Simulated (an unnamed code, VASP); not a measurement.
# MoS2 in two plane-wave programs

Wanted: the spread between two codes on one cell, functional and k mesh. The cell is generated by rule, not measured, and may not be a known phase. Of the first pair: The structure shown is the start of the unnamed-code relaxation below; VASP solves that cell, so the two are compared at the walk's first step.

Main program and level: unnamed code; plane waves, with VASP 6.6.1 beside it; r2SCAN with D3(BJ).

## (1) The structure

It takes space group R3m (No. 160, trigonal). The conventional cell has a = 3.300 Å, b = 3.300 Å, c = 18.400 Å, α = 90.00°, β = 90.00°, γ = 120.00°. S has 3 Mo at 2.46 Å nearest. Nearest to S lie 3 Mo at 2.46 Å. Nearest to Mo lie 6 S at 2.46 Å. Farther neighbours and most contacts between anions are not listed.

## (2) the unnamed code: relaxation, r2SCAN with D3(BJ)

The unnamed code runs on its default PAW (the set named soft_2) files.

The two programs are compared at the cell with which this relaxation starts, whose forces are those of its first step.

Contents of input.yaml:

```yaml
crystal:
  lattice:
    - [3.3, 0.0, 0.0]
    - [-1.65, 2.8578838325, 0.0]
    - [0.0, 0.0, 18.4]
  atoms:
    - { symbol: S, position: [0.3333333333, 0.6666666667, 0.0] }
    - { symbol: Mo, position: [0.0, 0.0, 0.0847826087] }
    - { symbol: S, position: [0.3333333333, 0.6666666667, 0.1695652174] }
    - { symbol: S, position: [0.0, 0.0, 0.3333333333] }
    - { symbol: Mo, position: [0.6666666667, 0.3333333333, 0.418115942] }
    - { symbol: S, position: [0.0, 0.0, 0.5028985507] }
    - { symbol: S, position: [0.6666666667, 0.3333333333, 0.6666666667] }
    - { symbol: Mo, position: [0.3333333333, 0.6666666667, 0.7514492754] }
    - { symbol: S, position: [0.6666666667, 0.3333333333, 0.8362318841] }
kpoints:
  mp_grid: { grid: [8, 8, 2] }
scf:
  occupations: { method: fixed }
  max_iter: 120
hamiltonian:
  xc: r2scan
  dispersion: d3bj
output: {}
relax:
  f_tol: 0.01
  max_steps: 40
  cell: { fix: [a, b, angles] }
```

On the command line:

```
$ dft run input.yaml --threads 4 --pin off --max-ram 10240MiB --backend cpu --events-out ev --progress --plain --runs-dir out
```

Numbers of over 12 decimals in the logs are rounded to 6 here.

Log:

```text
Warning: the engine holds no damping parameters fitted to this dispersion correction and functional, so the run takes those fitted to r2scan beside the three-body term, which d3bj leaves out (hamiltonian.dispersion, under Limitations)
Engine: dft, x86_64-unknown-linux-gnu
Pseudopotentials: kind: paw
Pseudopotential: S, paw, valence charge 6, recommended cutoff 500 eV (meta_gga), S.paw
Pseudopotential: Mo, paw, valence charge 14, recommended cutoff 500 eV (meta_gga), Mo.paw
Functional definition: r2SCAN
  parameter k0 = 0.174
  parameter k1 = 0.065
  parameter a1 = 4.9479
  exchange = r2scan_x(k0 = k0, k1 = k1, a1 = a1)
  correlation = r2scan_c
Crystal: 9 atoms, lattice volume = 173.531 Å³
Basis set: ecut = 500 eV, 4327 PW (Γ), exchange–correlation on 100×100×540 points (64 copies of the dense FFT grid, shifted against one another)
Bands: 48, of which v1, the nominal top of the filled ones, is band 39 counted from 1 (38 counted from 0)
Symmetry: 18 space group operations
Space group: R3m (ITA 160), of the structure as read, at distance tolerance 5.6e-5 Å
k-points: 20 of 128 (time reversal used)
Non-local potential: S, projectors of the file, l = 0: 2, l = 1: 2, l = 2: 2
Non-local potential: Mo, projectors of the file, l = 0: 3, l = 1: 2, l = 2: 2, l = 3: 1
PAW form: soft (Blöchl's): semilocal exchange-correlation on the pseudo side does not see the compensation charge
PAW frozen core: S, regenerated for the run's functional (the file was generated under x = pbe(κ = 0.804, μ = 0.219515), c = pbe(β = 0.066725))
PAW frozen core: Mo, regenerated for the run's functional (the file was generated under x = pbe(κ = 0.804, μ = 0.219515), c = pbe(β = 0.066725))
PAW one-centre angular grid: S, 302 points (default); XC on 160 Gauss nodes
PAW one-centre angular grid: Mo, 590 points (default); XC on 160 Gauss nodes
Initial density: superposition of atomic densities (neutral atoms: chi_scale 0, normalization atom), corrected by the library's trained network
Initial wavefunctions: pseudopotential atomic-orbital guess
Functional: x = r2scan, c = r2scan; τ floored in thin density (d = 2e-4 eV/Å³)
SCF iter   1: F=—  HF=-20347.576416 eV  |F-HF|=—  |Δ(HF+E_count)|=         —  Δρ=1.06e-2  dr2=3.19e-1  dr2_τ=1.44e-1  ethr=1.77e-3  ⟨swp⟩=5.0  Hψ=3165  notcnv=0  defer=98
preconditioner: auto → Resta (q_TF=auto, 2.388 Å⁻¹)  ε∞=8.1  [insulator: Δε(μ)=0.789 eV  Ē_g=7.801 eV  n_scr=42 (ndim 8)  ℏωp=20.7 eV  f_vac=0.018  ε∞_Penn≈8.1]
SCF iter   2: F=—  HF=-20347.663493 eV  |F-HF|=—  |Δ(HF+E_count)|=   8.71e-2  Δρ=5.12e-3  dr2=2.73e-2  dr2_τ=1.28e-2  ethr=4.09e-4  ⟨swp⟩=3.1  Hψ=1844  notcnv=0  defer=118
SCF iter   3: F=—  HF=-20347.667719 eV  |F-HF|=—  |Δ(HF+E_count)|=   4.23e-3  Δρ=2.95e-3  dr2=1.02e-2  dr2_τ=6.48e-4  ethr=3.50e-5  ⟨swp⟩=2.0  Hψ=1324  notcnv=0  defer=132
SCF iter   4: F=—  HF=-20347.671230 eV  |F-HF|=—  |Δ(HF+E_count)|=   3.51e-3  Δρ=8.86e-4  dr2=1.17e-3  dr2_τ=3.38e-5  ethr=1.31e-5  ⟨swp⟩=2.6  Hψ=1416  notcnv=0  defer=132
SCF iter   5: F=—  HF=-20347.671532 eV  |F-HF|=—  |Δ(HF+E_count)|=   3.03e-4  Δρ=1.30e-4  dr2=8.12e-5  dr2_τ=1.32e-6  ethr=1.50e-6  ⟨swp⟩=2.0  Hψ=1340  notcnv=0  defer=132
SCF iter   6: F=—  HF=-20347.671662 eV  |F-HF|=—  |Δ(HF+E_count)|=   1.29e-4  Δρ=2.36e-5  dr2=1.55e-6  dr2_τ=7.64e-8  ethr=1.04e-7  ⟨swp⟩=2.2  Hψ=1441  notcnv=0  defer=64
SCF iter   7: F=-20347.671662 eV  HF=-20347.671662 eV  |F-HF|=1.09e-8  |Δ(HF+E_count)|=   5.75e-7  Δρ=5.58e-6  dr2=7.34e-8  dr2_τ=9.89e-9  ethr=1.28e-10  ⟨swp⟩=3.0  Hψ=4159  notcnv=0
SCF 1 converged in 7 iterations: F = -20347.671662 eV  dr2 = 7.34e-8
  greatest PAW one-centre occupation: 0.996 electrons in one spin orbital (limit 2), on the Mo atom at site 7 (counted from 0), in its partial waves of l = 0
relax step   1: F+E_penalty+E_count = -20347.67166216 eV  Δ(F+E_penalty+E_count) = +0.000e0 eV  max|allowed force component| = 8.338e-1 eV/Å  Δτ_max = 0.0000 Å  P = -10.610 GPa  Ω = 173.531 Å³  fix = [a, b, alpha, beta, gamma]  reactions: a -12.228, b -12.228 GPa  (7 SCF iters, dr2 threshold 1.00e-7 eV, accepted)
[...]
relax step   4: F+E_penalty+E_count = -20347.79178307 eV  Δ(F+E_penalty+E_count) = -9.887e-4 eV  max|allowed force component| = 1.372e-2 eV/Å  Δτ_max = 0.0147 Å  P = -6.965 GPa  Ω = 170.622 Å³  energy of the carried Pulay correction = +6.675e-4 eV  fix = [a, b, alpha, beta, gamma]  reactions: a -10.342, b -10.342 GPa  (7 SCF iters, dr2 threshold 8.09e-8 eV, accepted)
[...]
relax step   5: F+E_penalty+E_count = -20347.79202516 eV  Δ(F+E_penalty+E_count) = -2.421e-4 eV  max|allowed force component| = 7.255e-4 eV/Å  Δτ_max = 0.0024 Å  P = -6.870 GPa  Ω = 170.250 Å³  energy of the carried Pulay correction = +7.538e-4 eV  fix = [a, b, alpha, beta, gamma]  reactions: a -10.305, b -10.305 GPa  (6 SCF iters, dr2 threshold 1.11e-7 eV, accepted)
[...]
relax step   6: F+E_penalty+E_count = -20347.79135434 eV  Δ(F+E_penalty+E_count) = +6.708e-4 eV  max|allowed force component| = 6.779e-4 eV/Å  Δτ_max = 0.0000 Å  P = -6.871 GPa  Ω = 170.250 Å³  fix = [a, b, alpha, beta, gamma]  reactions: a -10.304, b -10.304 GPa  stress off target by 5.62e-3 GPa on what of the cell is left free  SCF on the basis re-selected at this cell (its energy is not comparable with the rows above)  (6 SCF iters)
basis re-selected at this cell: Δ(F+E_penalty+E_count) = +6.708e-4 eV, ΔP = -0.001 GPa vs the last step (what re-selecting the basis moved, of the pressure what is left beyond the Pulay correction that the steps carried, after the strain that the cell walked since its last selection, with what the two solves' SCF thresholds leave and, on support functions, any second-order correction that the steps lacked; it is no m [...]
SCF converged after 6 iterations
Free energy (F): -20347.791354 eV
Harris-Foulkes:  -20347.791354 eV  (|F-HF|=1.09e-11)
Internal energy: -20347.791354 eV  (E = F + TS)
E sigma→0 (E₀):  -20347.791354 eV
Fermi energy:    10.267089 eV
--- Per-component energies (eV) ---
  E_band       = -590.784401
  E_kinetic    = 1952.863345
  E_local      = -5808.153071  (includes V_loc(G=0)·N_el)
  E_nonlocal   = 595.042667
  E_hartree    = 2192.880065
  E_xc         = -1083.473923
  E_vxc        = -1331.500232  (∫ρ·V_xc dr)
  E_paw        = -13306.908470  (= ΣΔE_a)
  E_vpaw       = -461.696986  (= ΣTr[D̂ρ^β])
  E_aug_tail   = 0.000024  (compensation charges beyond the density's cutoff)
  E_vtau       = 76.899742  (kinetic-family band-sum trace: ∫τ·v_τ [+ j·A + Jᵃ·Aᵃ] dr)
  E_ewald      = -4887.014689
  E_disp       = -1.705091  (pairwise vdW)
  E_core_change = -1.322212  (= ΣΔE_core)
  E_smearing   = -0.000000  (= −TS)
  E_closure    = -0.000000  (closes the sum)
  Σ components = -20347.791354   (vs F -20347.791354, Δ=0.00e0)
--- Forces (eV/Å), atoms counted from 1 ---
  atom   1  S      0.00000000    -0.00000000    -0.00050959
  atom   2  Mo    -0.00000000    -0.00000000    -0.00016766
  atom   3  S      0.00000000    -0.00000000     0.00067822
  atom   4  S     -0.00000000    -0.00000000    -0.00050959
  atom   5  Mo     0.00000000    -0.00000000    -0.00016766
  atom   6  S      0.00000000    -0.00000000     0.00067822
  atom   7  S      0.00000000    -0.00000000    -0.00050959
  atom   8  Mo     0.00000000    -0.00000000    -0.00016766
  atom   9  S      0.00000000    -0.00000000     0.00067822
  max |Σ_I F_I| component: 2.89e-6 eV/Å
--- Stress (GPa, compression-positive) ---
      -10.304050       0.000000       0.000000
        0.000000     -10.304050       0.000000
        0.000000       0.000000      -0.005623
  P = ⅓ Tr σ = -6.8712 GPa (-68.712 kbar)
--- Relaxed structure (5 steps of the walk, 5 accepted, 1 SCFs on fresh bases) ---
  F+E_penalty+E_count = -20347.79135434 eV   max|allowed force component| = 6.779e-4 eV/Å   (the final SCF, on the basis selected at the relaxed cell)
  cell:  # Å, volume = 170.2495 Å³
    - [3.300000, 0, 0]
    - [-1.650000, 2.857884, 0]
    - [0, 0, 18.052086]
  atoms:
    - { symbol: S, position: [0.333333, 0.666667, 0.000940487] }
    - { symbol: Mo, position: [0, 0, 0.084765] }
    - { symbol: S, position: [0.333333, 0.666667, 0.168642] }
    - { symbol: S, position: [0, 0, 0.334274] }
    - { symbol: Mo, position: [0.666667, 0.333333, 0.418099] }
    - { symbol: S, position: [0, 0, 0.501975] }
    - { symbol: S, position: [0.666667, 0.333333, 0.667607] }
    - { symbol: Mo, position: [0.333333, 0.666667, 0.751432] }
    - { symbol: S, position: [0.666667, 0.333333, 0.835309] }
```

Wall time 12 s (4 threads of AMD EPYC 9R45 (Zen 5), shared host); peak memory 0.97 GiB.

## (3) VASP: single point, r2SCAN with D3(BJ), start cell, pair 1

The same cell, functional and mesh now go to VASP, with its own data sets.

Lines of VASP's logs that name or quote its potential files are left out.

Contents of INCAR:

```
SYSTEM = MoS2
PREC = Accurate
ENCUT = 440
EDIFF = 1E-06
NELM = 120
ISMEAR = 0
SIGMA = 0.01
LREAL = .FALSE.
ALGO = Normal
METAGGA = R2SCAN
IVDW = 12
VDW_S6 = 1
VDW_S8 = 0.78981345
VDW_A1 = 0.49484001
VDW_A2 = 5.73083694
LASPH = .TRUE.
NBANDS = 48
LORBIT = 11
LWAVE = .FALSE.
LCHARG = .FALSE.
ISIF = 2
GGA_COMPAT = .FALSE.
EFERMI = MIDGAP
LMIXTAU = .TRUE.
KPAR = 2
```

Contents of POSCAR:

```
MoS2
1.0
    3.3000000000      0.0000000000      0.0000000000
   -1.6500000000      2.8578840000      0.0000000000
    0.0000000000      0.0000000000     18.4000000000
S Mo
6 3
Direct
    0.3333333333      0.6666666667      0.0000000000
    0.3333333333      0.6666666667      0.1695652174
    0.0000000000      0.0000000000      0.3333333152
    0.0000000000      0.0000000000      0.5028985326
    0.6666666667      0.3333333333      0.6666666848
    0.6666666667      0.3333333333      0.8362319022
    0.0000000000      0.0000000000      0.0847826087
    0.6666666667      0.3333333333      0.4181159239
    0.3333333333      0.6666666667      0.7514492935
```

Contents of KPOINTS:

```
Automatic mesh
0
Gamma
8 8 2
0 0 0
```

The projector-augmented-wave data sets are S and Mo_sv (PBE family, release 64).

On the command line:

```
$ mpirun -np 2 vasp_std
```

Log:

```text
[banner, memory and clock lines left out]
running    2 mpi-ranks, on    1 nodes
 distrk:  each k-point on    1 cores,    2 groups
 distr:  one band on    1 cores,    1 groups

 POSCAR found type information on POSCAR S Mo
 POSCAR found :  2 types and       9 ions
|                                                                             |
|               ----> ADVICE to this user running VASP <----                  |
|                                                                             |
|     You enforced a specific xc type in the INCAR file but a different       |
|     [... a line on the potential file left out ...]
|     I HOPE YOU KNOW WHAT YOU ARE DOING!                                     |
|                                                                             |

 LDA part: xc-table for (None), standard interpolation
 POSCAR, INCAR and KPOINTS ok, starting setup
 FFT: planning ... GRIDC
 FFT: planning ... GRID_SOFT
 FFT: planning ... GRID
 WAVECAR not read
 entering main loop
       N       E                     dE             d eps       ncg     rms          rms(c)
DAV:   1     0.551191849138E+03    0.55119E+03   -0.40858E+04  2128   0.137E+03
DAV:   2    -0.125343252342E+03   -0.67654E+03   -0.65359E+03  2376   0.373E+02
DAV:   3    -0.163332745490E+03   -0.37989E+02   -0.37458E+02  2360   0.792E+01
DAV:   4    -0.164302174257E+03   -0.96943E+00   -0.96310E+00  2448   0.125E+01
DAV:   5    -0.164325771343E+03   -0.23597E-01   -0.23570E-01  2392   0.187E+00    0.396E+01
DAV:   6    -0.149428010275E+03    0.14898E+02   -0.39159E+01  2128   0.326E+01    0.165E+01
DAV:   7    -0.144453486596E+03    0.49745E+01   -0.12236E+01  2104   0.155E+01    0.748E+00
DAV:   8    -0.142802744789E+03    0.16507E+01   -0.31196E+00  2280   0.853E+00    0.470E+00
DAV:   9    -0.141952351825E+03    0.85039E+00   -0.16638E-01  2256   0.203E+00    0.193E+00
DAV:  10    -0.140226418980E+03    0.17259E+01   -0.25362E-01  2408   0.299E+00    0.525E-01
DAV:  11    -0.139406181256E+03    0.82024E+00   -0.29612E-02  2256   0.112E+00    0.580E-01
DAV:  12    -0.137475905159E+03    0.19303E+01   -0.19040E-01  1984   0.307E+00    0.425E-01
DAV:  13    -0.137251104384E+03    0.22480E+00   -0.61595E-03  2320   0.491E-01    0.177E-01
DAV:  14    -0.134796915426E+03    0.24542E+01   -0.34581E-01  2128   0.296E+00    0.501E-01
[...]
DAV:  43    -0.134646490646E+03   -0.26977E-03   -0.31837E-04  1960   0.110E-01    0.253E-01
DAV:  44    -0.134646331160E+03    0.15949E-03   -0.17352E-04  2336   0.610E-02    0.146E-01
DAV:  45    -0.134646428023E+03   -0.96863E-04   -0.47679E-05  2280   0.270E-02    0.958E-02
DAV:  46    -0.134646549350E+03   -0.12133E-03   -0.33391E-05  2256   0.245E-02    0.631E-02
DAV:  47    -0.134646605102E+03   -0.55752E-04   -0.37041E-05  2104   0.342E-02    0.244E-02
DAV:  48    -0.134646585414E+03    0.19689E-04   -0.24202E-05  2152   0.221E-02    0.418E-03
DAV:  49    -0.134646604015E+03   -0.18601E-04   -0.29543E-06  1896   0.103E-02    0.455E-03
DAV:  50    -0.134646604210E+03   -0.19500E-06   -0.33530E-07  1184   0.404E-03
   1 F= -.13631753E+03 E0= -.13631753E+03  d E =0.000000E+00
```

From OUTCAR (step 3):

```text
ion  position               nearest neighbor table
   1  0.333  0.667  0.000-   7 2.46   7 2.46   7 2.46
   2  0.333  0.667  0.170-   7 2.46   7 2.46   7 2.46
   3  0.000  0.000  0.333-   8 2.46   8 2.46   8 2.46
   4  0.000  0.000  0.503-   8 2.46   8 2.46   8 2.46
   5  0.667  0.333  0.667-   9 2.46   9 2.46   9 2.46
   6  0.667  0.333  0.836-   9 2.46   9 2.46   9 2.46
   7  0.000  0.000  0.085-   2 2.46   1 2.46   2 2.46   1 2.46   2 2.46   1 2.46
   8  0.667  0.333  0.418-   3 2.46   4 2.46   3 2.46   4 2.46   3 2.46   4 2.46
   9  0.333  0.667  0.751-   6 2.46   5 2.46   6 2.46   5 2.46   6 2.46   5 2.46

  LATTYP: Found a hexagonal cell.
 ALAT       =     3.3000000000
 C/A-ratio  =     5.5757575758

 Subroutine GETGRP returns: Found  6 space group operations
 (whereof  6 operations were pure point group operations)

The static configuration has the point symmetry C_3v.

 Found     20 irreducible k-points:

   k-points           NKPTS =     20   k-points in BZ     NKDIM =     20   number of bands    NBANDS=     48

   dimension x,y,z NGX =    24 NGY =   24 NGZ =  126
   dimension x,y,z NGXF=    48 NGYF=   48 NGZF=  252

   ENCUT  =  440.0 eV  32.34 Ry    5.69 a.u.   5.64  5.64 31.47*2*pi/ulx,y,z

   NELECT =      78.0000    total number of electrons

 k-points in reciprocal lattice and weights: Automatic mesh
   0.00000000  0.00000000  0.00000000       0.008
   0.12500000 -0.00000000  0.00000000       0.047
   0.25000000 -0.00000000  0.00000000       0.047
   0.37500000 -0.00000000  0.00000000       0.047
   0.50000000 -0.00000000  0.00000000       0.023
   0.12500000  0.12500000  0.00000000       0.047
   0.25000000  0.12500000  0.00000000       0.094
   0.37500000  0.12500000  0.00000000       0.094
   0.25000000  0.25000000  0.00000000       0.047
[...]
0.25000000  0.25000000  0.50000000       0.047
   0.37500000  0.25000000  0.50000000       0.047

 average (electrostatic) potential at core
       1 -88.3496       2 -88.3545       3 -88.3496       4 -88.3544       5 -88.3495
       6 -88.3545       7 -81.1733       8 -81.1732       9 -81.1732

 E-fermi :   6.9989

 k-point     1 :       0.0000    0.0000    0.0000
  band No.  band energies     occupation
    ...
     35       4.0849      2.00000
     36       5.4991      2.00000
     37       5.6791      2.00000
     38       6.5376      2.00000
     39       6.5376      2.00000
     40       8.3620      0.00000
     41       8.3620      0.00000
     42       8.4309      0.00000
     43       8.4309      0.00000
     44       8.4310      0.00000
    ...

 k-point     2 :       0.1250   -0.0000    0.0000
  band No.  band energies     occupation
    ...
     35       4.4831      2.00000
     36       5.4774      2.00000
     37       5.6140      2.00000
     38       6.0864      2.00000
     39       6.1074      2.00000
     40       8.2094      0.00000
     41       8.2547      0.00000
     42       8.2649      0.00000
     43       8.3353      0.00000
     44       8.4092      0.00000
    ...

 k-point     3 :       0.2500   -0.0000    0.0000
  band No.  band energies     occupation
    ...
     35       4.4251      2.00000
     36       4.9339      2.00000
     37       5.2100      2.00000
     38       5.2177      2.00000
     39       5.2816      2.00000
     40       7.7843      0.00000
     41       7.9332      0.00000
     42       8.0780      0.00000
     43       8.0946      0.00000
     44       8.2040      0.00000
    ...

 Edisp (eV)   -1.67093

  Total     -13.27929   -13.27929    -8.08547     0.00000    -0.00000     0.00000
  in kB    -122.60523  -122.60525   -74.65163     0.00000    -0.00000     0.00000
  external pressure =     -106.62 kB  Pullay stress =        0.00 kB

  energy-cutoff  :      440.00
  volume of cell :      173.53
      direct lattice vectors                 reciprocal lattice vectors
     3.300000000  0.000000000  0.000000000     0.303030303  0.174954617  0.000000000
    -1.650000000  2.857884000  0.000000000     0.000000000  0.349909234  0.000000000
     0.000000000  0.000000000 18.400000000     0.000000000  0.000000000  0.054347826

 POSITION                                       TOTAL-FORCE (eV/Angst)
 -----------------------------------------------------------------------------------
     -0.00000      1.90526      0.00000         0.000000     -0.000000      0.831626
     -0.00000      1.90526      3.12000         0.000000      0.000000     -0.817468
      0.00000      0.00000      6.13333         0.000000     -0.000000      0.831626
      0.00000      0.00000      9.25333         0.000000     -0.000000     -0.817468
      1.65000      0.95263     12.26667         0.000000     -0.000000      0.831626
      1.65000      0.95263     15.38667         0.000000     -0.000000     -0.817468
      0.00000      0.00000      1.56000        -0.000000      0.000000     -0.014158
      1.65000      0.95263      7.69333        -0.000000     -0.000000     -0.014158
     -0.00000      1.90526     13.82667        -0.000000      0.000000     -0.014158
 -----------------------------------------------------------------------------------
    total drift:                               -0.000000      0.000004      0.000672

  FREE ENERGIE OF THE ION-ELECTRON SYSTEM (eV)
  ---------------------------------------------------
  free  energy   TOTEN  =      -136.3175330034 eV

  energy  without entropy=     -136.3175330034  energy(sigma->0) =     -136.31753300

 total charge
# of ion       s       p       d       tot
------------------------------------------
    1        1.354   2.331   0.000   3.686
    2        1.354   2.332   0.000   3.686
    3        1.354   2.331   0.000   3.686
    4        1.354   2.332   0.000   3.686
    5        1.354   2.331   0.000   3.686
    6        1.354   2.332   0.000   3.686
    7        2.263   6.185   3.790  12.238
    8        2.263   6.185   3.790  12.238
    9        2.263   6.185   3.790  12.238
--------------------------------------------------
tot         14.914  32.545  11.370  58.829

[... 3 further parts left out ...]
```

This run has no spin polarisation, so a moment on Mo, if there is one, isn't seen.

[end of part 1 of 2]

[Lines on the potential files, build, host, timing and source positions are cut from VASP's logs without a mark.]

[Logs are printed without paths, hosts, clocks, repeated set-up lines and the standing remarks that a program may print on its own settings, such as how far it seeks lower states.]

[Hosts, paths, dates, database ids (printed as entryN), source tags and the programs' standing remarks are cut or masked in the printed files.]

[VASP runs that did not converge can be left out without a line of their own.]
